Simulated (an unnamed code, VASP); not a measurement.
# Cross-check of BN between VASP and the unnamed code

Wanted: the spread between two codes on one cell, functional and k mesh. Of the first pair: The structure shown is the end of the unnamed-code relaxation below.

Main program and level: unnamed code; plane waves, with VASP 6.6.1 beside it; PBE with D3(BJ).

### Step 1. Set-up

The cell holds 16 atoms: 8 B and 8 N. Cell: a = 2.506 Å, b = 2.506 Å, c = 70.420 Å, α = 90.0°, β = 90.0°, γ = 120.0°. Vacuum lies along c.

Structure file:

```xyz
16
Lattice="2.5061 0.0000 0.0000 -1.2531 2.1704 0.0000 0.0000 0.0000 70.4199" Properties=species:S:1:pos:R:3
B     0.0000    1.4469    8.0471
B     1.2531    0.7235   11.3794
B     0.0000    1.4469   14.6916
B     1.2531    0.7235   18.0007
B     0.0000    1.4469   21.3093
B     1.2531    0.7235   24.6184
B     0.0000    1.4469   27.9306
B     1.2531    0.7235   31.2629
N     1.2531    0.7235    8.0455
N     0.0000    1.4469   11.3793
N     1.2531    0.7235   14.6916
N     0.0000    1.4469   18.0007
N     1.2531    0.7235   21.3093
N     0.0000    1.4469   24.6184
N     1.2531    0.7235   27.9307
N     0.0000    1.4469   31.2645
```

### Step 2. The unnamed code: relaxation, PBE with D3(BJ)

The unnamed code runs on its PAW soft_1 files.

This run makes the geometry at which the two programs are then compared.

input.yaml

```yaml
crystal:
  lattice:
    - [2.5061386184, 0.0, 0.0]
    - [-1.2530693092, 2.1703797089, 0.0]
    - [0.0, 0.0, 70.41993036]
  atoms:
    - { symbol: B, position: [0.3333333333, 0.6666666667, 0.1142758077] }
    - { symbol: "N", position: [0.6666666667, 0.3333333333, 0.1142525143] }
    - { symbol: B, position: [0.6666666667, 0.3333333333, 0.1615946261] }
    - { symbol: "N", position: [0.3333333333, 0.6666666667, 0.1615929985] }
    - { symbol: B, position: [0.3333333333, 0.6666666667, 0.2086223036] }
    - { symbol: "N", position: [0.6666666667, 0.3333333333, 0.2086220382] }
    - { symbol: B, position: [0.6666666667, 0.3333333333, 0.2556289926] }
    - { symbol: "N", position: [0.3333333333, 0.6666666667, 0.2556289876] }
    - { symbol: B, position: [0.3333333333, 0.6666666667, 0.3025936554] }
    - { symbol: "N", position: [0.6666666667, 0.3333333333, 0.3025936604] }
    - { symbol: B, position: [0.6666666667, 0.3333333333, 0.3496003445] }
    - { symbol: "N", position: [0.3333333333, 0.6666666667, 0.3496006098] }
    - { symbol: B, position: [0.3333333333, 0.6666666667, 0.3966280219] }
    - { symbol: "N", position: [0.6666666667, 0.3333333333, 0.3966296495] }
    - { symbol: B, position: [0.6666666667, 0.3333333333, 0.4439468403] }
    - { symbol: "N", position: [0.3333333333, 0.6666666667, 0.4439701338] }
  periodic: [true, true, false]
kpoints:
  mp_grid: { grid: [12, 12, 1] }
hamiltonian:
  xc: pbe
  dispersion: d3bj
  pseudopotentials: { kind: paw, paw: { folder: soft_1 } }
scf:
  occupations: { method: fixed }
output:
  forces: true
  stress: true
  eigenvalues: true
relax:
  adjacent_minimum: "off"
  f_tol: 0.001
  max_steps: 60
  cell: { stress_2d_tol: 0.002 }
```

Started as:

```sh
> dft run input.yaml --threads 8 --pin off --max-ram 20480MiB --backend cpu --events-out ev --progress --plain --runs-dir out
```

Numbers of over 12 decimals in the logs are rounded to 6 here.

Log:

```text
Engine: dft, aarch64-unknown-linux-gnu
Pseudopotentials: kind: paw
Pseudopotential: B, paw, valence charge 3, recommended cutoff 420 eV (normal), soft_1/B.paw
Pseudopotential: N, paw, valence charge 5, recommended cutoff 420 eV (normal), soft_1/N.paw
Functional definition: PBE
  parameter kappa = 0.804
  parameter beta = 0.066725
  exchange = pbe_x(kappa = kappa, mu = beta*pi^2/3)
  correlation = pbe_c(beta = beta)
Crystal: 16 atoms, lattice volume = 383.033 Å³
Basis set: ecut = 420 eV, 7465 PW (Γ), exchange–correlation on 36×36×960 points (8 copies of the dense FFT grid, shifted against one another)
Bands: 48, of which v1, the nominal top of the filled ones, is band 32 counted from 1 (31 counted from 0)
Symmetry: 12 space group operations
Space group: P-3m1 (ITA 164), of the structure as read, at distance tolerance 7.3e-5 Å
k-points: 19 of 144
Non-local potential: B, projectors of the file, l = 0: 2, l = 1: 2, l = 2: 1
Non-local potential: N, projectors of the file, l = 0: 2, l = 1: 2, l = 2: 1
PAW form: soft (Blöchl's): semilocal exchange-correlation on the pseudo side does not see the compensation charge
PAW one-centre angular grid: B, 110 points (default); XC on 64 Gauss nodes
PAW one-centre angular grid: N, 110 points (default); XC on 64 Gauss nodes
Initial density: superposition of atomic densities (neutral atoms: chi_scale 0, normalization atom)
Initial wavefunctions: pseudopotential atomic-orbital guess
Functional: x = pbe(κ = 0.804, μ = 0.219515), c = pbe(β = 0.066725)
SCF iter   1: F=—  HF=-4355.210354 eV  |F-HF|=—  |Δ(HF+E_count)|=         —  Δρ=1.02e-1  dr2=3.97e1  ethr=3.10e-3  ⟨swp⟩=6.5  Hψ=4873  notcnv=0  defer=218
preconditioner: auto → Resta (q_TF=auto, 2.025 Å⁻¹)  ε∞=1.8  [insulator: Δε(μ)=6.159 eV  Ē_g=17.240 eV  n_scr=44 (ndim 8)  ℏωp=15.2 eV  f_vac=0.611  ε∞_Penn≈1.8  vacuum switching on, ρ_ref=2.2e-2 e/Å³]
SCF iter   2: F=—  HF=-4342.552823 eV  |F-HF|=—  |Δ(HF+E_count)|=    1.27e1  Δρ=4.02e-2  dr2=3.65e0  ethr=3.10e-3  ⟨swp⟩=4.9  Hψ=2636  notcnv=0  defer=233
SCF iter   3: F=—  HF=-4341.577399 eV  |F-HF|=—  |Δ(HF+E_count)|=   9.75e-1  Δρ=1.60e-2  dr2=6.99e-1  ethr=3.10e-3  ⟨swp⟩=2.9  Hψ=1868  notcnv=0  defer=231
SCF iter   4: F=—  HF=-4341.421678 eV  |F-HF|=—  |Δ(HF+E_count)|=   1.56e-1  Δρ=1.85e-3  dr2=6.01e-3  ethr=1.09e-3  ⟨swp⟩=4.8  Hψ=1744  notcnv=0  defer=255
SCF iter   5: F=—  HF=-4341.424489 eV  |F-HF|=—  |Δ(HF+E_count)|=   2.81e-3  Δρ=3.59e-4  dr2=5.80e-4  ethr=9.38e-6  ⟨swp⟩=5.1  Hψ=2286  notcnv=0  defer=266
SCF iter   6: F=—  HF=-4341.424449 eV  |F-HF|=—  |Δ(HF+E_count)|=   3.95e-5  Δρ=1.35e-4  dr2=6.70e-5  ethr=9.07e-7  ⟨swp⟩=2.8  Hψ=1516  notcnv=0  defer=267
SCF iter   7: F=—  HF=-4341.424342 eV  |F-HF|=—  |Δ(HF+E_count)|=   1.07e-4  Δρ=3.44e-5  dr2=2.67e-6  ethr=1.05e-7  ⟨swp⟩=3.0  Hψ=1774  notcnv=0  defer=257
SCF iter   8: F=—  HF=-4341.424344 eV  |F-HF|=—  |Δ(HF+E_count)|=   1.74e-6  Δρ=1.09e-5  dr2=6.38e-7  ethr=4.17e-9  ⟨swp⟩=3.1  Hψ=1718  notcnv=0  defer=251
iter 9 did not close the SCF: its close was put off until two iterations running show no level that it waits for move by more than its bar (scf_convergence_deferred on its scf_iter line)
SCF iter   9: F=-4341.424344 eV  HF=-4341.424344 eV  |F-HF|=1.00e-8  |Δ(HF+E_count)|=   4.21e-8  Δρ=2.13e-6  dr2=1.25e-8  ethr=1.56e-10  ⟨swp⟩=65.0  Hψ=12602  notcnv=0
[...]
SCF 1 converged in 10 iterations: F = -4341.424344 eV  dr2 = 1.07e-9
  greatest PAW one-centre occupation: 0.800 electrons in one spin orbital (limit 2), on the N atom at site 9 (counted from 0), in its partial waves of l = 0
relax step   1: F+E_penalty+E_count = -4341.42434411 eV  Δ(F+E_penalty+E_count) = +0.000e0 eV  max|allowed force component| = 5.560e-4 eV/Å  Δτ_max = 0.0000 Å  P = -0.009 N/m  Ω = 383.033 Å³  fix = [c, alpha, beta]  reactions: c -0.000 N/m  (10 SCF iters, dr2 threshold 1.00e-7 eV, accepted)
Crystal: 16 atoms, lattice volume = 383.032 Å³
Initial density: handed on by an earlier stage of this run
Initial wavefunctions: those handed on with the density
[...]
preconditioner: auto → Resta (q_TF=auto, 2.025 Å⁻¹)  ε∞=2.0  [insulator: Δε(μ)=4.264 eV  Ē_g=15.354 eV  n_scr=44 (ndim 8)  ℏωp=15.2 eV  f_vac=0.619  ε∞_Penn≈2.0  vacuum switching on, ρ_ref=1.7e-2 e/Å³]
SCF iter   2: F=—  HF=-4341.424420 eV  |F-HF|=—  |Δ(HF+E_count)|=   2.03e-4  Δρ=1.68e-4  dr2=5.29e-5  ethr=1.11e-6  ⟨swp⟩=3.1  Hψ=1300  notcnv=0  defer=210
[...]
eigensolver tolerance schedule: the retry pair's looser diagonalisation over-reported the residual by 142332.08 of it (diagonalisation noise at an unbounded share of the residual, at the tolerance the schedule requests for it); recorded, not acted on — ethr = c·dr2/N_el stays at c = 1.0e-1
preconditioner: auto → Resta (q_TF=auto, 2.025 Å⁻¹)  ε∞=1.9  [insulator: Δε(μ)=4.264 eV  Ē_g=15.764 eV  n_scr=44 (ndim 8)  ℏωp=15.2 eV  f_vac=0.619  ε∞_Penn≈1.9  vacuum switching on, ρ_ref=1.8e-2 e/Å³]
SCF iter   2: F=—  HF=-4341.424346 eV  |F-HF|=—  |Δ(HF+E_count)|=   1.04e-4  Δρ=5.77e-7  dr2=5.80e-10  ethr=2.26e-12  ⟨swp⟩=6.1  Hψ=3448  notcnv=0  defer=266
SCF iter   3: F=—  HF=-4341.424346 eV  |F-HF|=—  |Δ(HF+E_count)|=  3.57e-10  Δρ=3.47e-7  dr2=1.63e-10  ethr=9.06e-13 (applied; sched 1.00e-12)  ⟨swp⟩=2.7  Hψ=1367  notcnv=0  defer=266
SCF iter   4: F=—  HF=-4341.424346 eV  |F-HF|=—  |Δ(HF+E_count)|=  4.20e-10  Δρ=2.50e-7  dr2=8.35e-11  ethr=2.54e-13 (applied; sched 1.00e-12)  ⟨swp⟩=2.1  Hψ=936  notcnv=0  defer=266
SCF iter   5: F=—  HF=-4341.424346 eV  |F-HF|=—  |Δ(HF+E_count)|=  2.12e-10  Δρ=1.54e-7  dr2=3.10e-11  ethr=1.30e-13 (applied; sched 1.00e-12)  ⟨swp⟩=2.4  Hψ=1200  notcnv=0  defer=266
SCF iter   6: F=—  HF=-4341.424346 eV  |F-HF|=—  |Δ(HF+E_count)|=  3.13e-10  Δρ=1.36e-7  dr2=2.43e-11  ethr=4.84e-14 (applied; sched 1.00e-12)  ⟨swp⟩=1.5  Hψ=876  notcnv=0  defer=266
SCF iter   7: F=—  HF=-4341.424346 eV  |F-HF|=—  |Δ(HF+E_count)|=  2.33e-10  Δρ=8.93e-8  dr2=1.07e-11  ethr=3.79e-14 (applied; sched 1.00e-12)  ⟨swp⟩=2.3  Hψ=1087  notcnv=0  defer=266
SCF iter   8: F=—  HF=-4341.424346 eV  |F-HF|=—  |Δ(HF+E_count)|=  2.85e-10  Δρ=4.39e-8  dr2=2.52e-12  ethr=1.67e-14 (applied; sched 1.00e-12)  ⟨swp⟩=2.8  Hψ=1380  notcnv=0  defer=266
SCF iter   9: F=—  HF=-4341.424346 eV  |F-HF|=—  |Δ(HF+E_count)|=  3.53e-10  Δρ=2.16e-8  dr2=6.51e-13  ethr=3.94e-15 (applied; sched 1.00e-12)  ⟨swp⟩=2.8  Hψ=1247  notcnv=0  defer=266
SCF iter  10: F=-4341.424346 eV  HF=-4341.424346 eV  |F-HF|=2.33e-10  |Δ(HF+E_count)|=  3.14e-10  Δρ=3.33e-10  dr2=1.72e-16  ethr=1.00e-12  ⟨swp⟩=43.7  Hψ=11360  notcnv=0
SCF 6 converged in 10 iterations: F = -4341.424346 eV  dr2 = 1.72e-16
relax step   6: F+E_penalty+E_count = -4341.42434647 eV  Δ(F+E_penalty+E_count) = +2.165e-10 eV  max|allowed force component| = 6.485e-5 eV/Å  Δτ_max = 0.0000 Å  P = -0.001 N/m  Ω = 383.031 Å³  fix = [c, alpha, beta]  reactions: c -0.000 N/m  stress off target by 8.82e-4 N/m on what of the cell is left free  SCF on the basis re-selected at this cell (its energy is not comparable with the rows above)  (10 SCF iters)
basis re-selected at this cell: Δ(F+E_penalty+E_count) = +2.165e-10 eV, ΔP = -0.000 N/m vs the last step (what re-selecting the basis moved, of the pressure what is left beyond the Pulay correction that the steps carried, after the strain that the cell walked since its last selection, with what the two solves' SCF thresholds leave and, on support functions, any second-order correction that the steps lacked; it is no  [...]
SCF converged after 10 iterations
Free energy (F): -4341.424346 eV
Harris-Foulkes:  -4341.424346 eV  (|F-HF|=2.33e-10)
Internal energy: -4341.424346 eV  (E = F + TS)
E sigma→0 (E₀):  -4341.424346 eV
Fermi energy:    -5.858996 eV
--- Per-component energies (eV) ---
  E_band       = -831.100150
  E_kinetic    = 1450.685583
  E_local      = -604024.075490  (includes V_loc(G=0)·N_el)
  E_nonlocal   = 344.714245
  E_hartree    = 301247.601188
  E_xc         = -735.786015
  E_vxc        = -907.476615  (∫ρ·V_xc dr)
  E_paw        = -1656.159495  (= ΣΔE_a)
  E_vpaw       = -190.157601  (= ΣTr[D̂ρ^β])
  E_aug_tail   = 0.007352  (compensation charges beyond the density's cutoff)
  E_ewald      = 299033.702379
  E_disp       = -2.114095  (pairwise vdW)
  E_smearing   = -0.000000  (= −TS)
  E_closure    = 0.000000  (closes the sum)
  Σ components = -4341.424346   (vs F -4341.424346, Δ=0.00e0)
--- Forces (eV/Å), atoms counted from 1 ---
  atom   1  B      0.00000000    -0.00000000     0.00006485
  atom   2  N     -0.00000000     0.00000000    -0.00002900
  atom   3  B      0.00000000     0.00000000    -0.00001331
  atom   4  N      0.00000000    -0.00000000    -0.00006115
  atom   5  B     -0.00000000    -0.00000000     0.00002106
  atom   6  N      0.00000000     0.00000000    -0.00003110
  atom   7  B      0.00000000     0.00000000     0.00002609
  atom   8  N      0.00000000    -0.00000000     0.00001691
  atom   9  B      0.00000000    -0.00000000    -0.00002609
  atom  10  N      0.00000000     0.00000000    -0.00001691
  atom  11  B      0.00000000     0.00000000    -0.00002106
  atom  12  N      0.00000000    -0.00000000     0.00003110
  atom  13  B      0.00000000    -0.00000000     0.00001331
  atom  14  N      0.00000000     0.00000000     0.00006115
  atom  15  B      0.00000000     0.00000000    -0.00006485
  atom  16  N     -0.00000000    -0.00000000     0.00002900
  max |Σ_I F_I| component: 5.55e-17 eV/Å
--- 2D stress c σ (N/m, compression-positive) ---
       -0.000882      -0.000000      -0.000000
       -0.000000      -0.000882      -0.000000
       -0.000000      -0.000000      -0.000000
  P = ½ c Tr σ = -0.0009 N/m
--- Band table (eV; the first three rows and the last of 19) ---
  k-point 0: bands = [... 28 lower, -7.1700, -7.1700, -7.1699, -7.1699, -0.8934 (-0.8937°), -0.8719 (-0.8722°), -0.3442 (-0.3453°), 0.1161, ... 12 higher]
  k-point 1: bands = [... 28 lower, -7.4430, -7.4362, -7.4269, -7.4267, -0.6617 (-0.6619°), -0.6429 (-0.6432°), -0.1070 (-0.1081°), 0.3430, ... 12 higher]
  k-point 2: bands = [... 28 lower, -8.0702, -8.0620, -8.0534, -8.0530, -0.0084 (-0.0087°), 0.0074 (0.0071°), 0.5211 (0.5203°), 0.9478, ... 12 higher]
  k-point 18: bands = [... 28 lower, -5.8982, -5.8982, -5.8590, -5.8590, -1.2276, -1.2276, -1.1715, -1.1715, ... 12 higher]
  ° read free of the cell's end (the report's vacuum.weakly_bound_levels)
--- Relaxed structure (5 steps of the walk, 3 accepted, 1 SCFs on fresh bases) ---
  F+E_penalty+E_count = -4341.42434647 eV   max|allowed force component| = 6.485e-5 eV/Å   (the final SCF, on the basis selected at the relaxed cell)
  cell:  # Å, volume = 383.0310 Å³
    - [2.506132, 0.0, 0]
    - [-1.253066, 2.170374, 0]
    - [0, 0, 70.41993036]
  atoms:
    - { symbol: B, position: [0.333333, 0.666667, 0.114273] }
    - { symbol: N, position: [0.666667, 0.333333, 0.114250] }
    - { symbol: B, position: [0.666667, 0.333333, 0.161593] }
    - { symbol: N, position: [0.333333, 0.666667, 0.161592] }
    - { symbol: B, position: [0.333333, 0.666667, 0.208628] }
    - { symbol: N, position: [0.666667, 0.333333, 0.208628] }
    - { symbol: B, position: [0.666667, 0.333333, 0.255619] }
    - { symbol: N, position: [0.333333, 0.666667, 0.255619] }
    - { symbol: B, position: [0.333333, 0.666667, 0.302604] }
    - { symbol: N, position: [0.666667, 0.333333, 0.302604] }
    - { symbol: B, position: [0.666667, 0.333333, 0.349595] }
    - { symbol: N, position: [0.333333, 0.666667, 0.349595] }
    - { symbol: B, position: [0.333333, 0.666667, 0.396629] }
    - { symbol: N, position: [0.666667, 0.333333, 0.396631] }
    - { symbol: B, position: [0.666667, 0.333333, 0.443950] }
    - { symbol: N, position: [0.333333, 0.666667, 0.443973] }
```

Wall time 29 s (8 threads of Arm Neoverse V2, shared host); peak memory 1.3 GiB.

[end of part 1 of 3]

[Lines on the potential files, build, host, timing and source positions are cut from VASP's logs without a mark.]

[Logs are printed without paths, hosts, clocks, repeated set-up lines and the standing remarks that a program may print on its own settings, such as how far it seeks lower states.]

[Hosts, paths, dates, database ids (printed as entryN), source tags and the programs' standing remarks are cut or masked in the printed files.]

[VASP runs that did not converge can be left out without a line of their own.]
